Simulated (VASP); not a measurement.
VASP runs on AuAl₂ (fluorite) share one base input (PBE GGA, plane waves, VASP's PBE PAW potentials (set 64)) and change the settings named in each case.

INCAR:
```
# general
SYSTEM  = AuAl2
PREC    = Accurate
ENCUT   = 400
LREAL   = .FALSE.
LASPH   = .TRUE.

# electronic loop
EDIFF   = 1E-6
NELM    = 100
ALGO    = Normal
LMAXMIX = 6

# smearing
ISMEAR  = 1
SIGMA   = 0.1

# functional
GGA     = PE

# ions
ISIF    = 2

# output
LWAVE   = .FALSE.
LCHARG  = .FALSE.
```

### KPOINTS
```
Regular mesh
0
gamma
  8 8 8
```

File POSCAR:
```
AuAl2
1
    0.0000000000     2.9133540000     2.9877770000
    2.9662970000     0.0000000000     2.9877770000
    2.9662970000     2.9133540000     0.0000000000
Al Au
2 1
Direct
  0.2500000000   0.2500000000   0.2500000000
  0.7500000000   0.7500000000   0.7500000000
 -0.0131660000   0.0131660000   0.0131660000
```

POTCAR, in this order: Al Au (PBE.64 set). Program: vasp_std.

```tsv
change	E(σ→0) (eV/atom)	largest force (eV/Å)	−TS (eV)
base run	-3.9648	0.787	0.0003
ISMEAR = 0, NELECT = 16.5, SIGMA = 0.05	-5.3117	0.756	-0.0024
ISMEAR = 0, NELECT = 16.9, SIGMA = 0.05	-4.2406	0.781	-0.0019
ISMEAR = 0, NELECT = 16.98, SIGMA = 0.05	[?]	[?]	-0.0007
ISMEAR = 0, NELECT = 17.02, SIGMA = 0.05	-3.9091	0.791	-0.0009
ISMEAR = 0, NELECT = 17.1, SIGMA = 0.05	-3.6842	0.798	-0.0006
ISMEAR = 0, NELECT = 17.5, SIGMA = 0.05	[?]	[?]	-0.0010
```

Complete the blanks.

- ISMEAR = 0, NELECT = 16.98, SIGMA = 0.05, E(σ→0) (eV/atom): -4.0204
- ISMEAR = 0, NELECT = 16.98, SIGMA = 0.05, largest force (eV/Å): 0.784
- ISMEAR = 0, NELECT = 17.5, SIGMA = 0.05, E(σ→0) (eV/atom): -2.5260
- ISMEAR = 0, NELECT = 17.5, SIGMA = 0.05, largest force (eV/Å): 0.821

Charged cells carry a uniform compensating background. Their total energies depend on the arbitrary zero of the average potential, so the fall in energy as electrons are removed follows the Fermi level on that scale and doesn't show that the charged crystal is more stable. The uneven steps in −TS between nearby electron counts come from the finite 8×8×8 mesh at this narrow smearing. Unless said otherwise, spin-orbit coupling is left out, though it shifts the bands of the heavy elements here.

Left out are runs that ran out of time, are held back, or changed the cell or the kind of run, fixed moments of cells without a moment, rows past the twelfth, gaps on odd meshes, pressures of charged cells and columns that move by less than the noise.

The compound is AuAl2 in the fluorite structure. The cell was not relaxed at this level, it is distorted from the ideal structure. The electron count is odd and the run is not spin-polarised, which forces a metal.
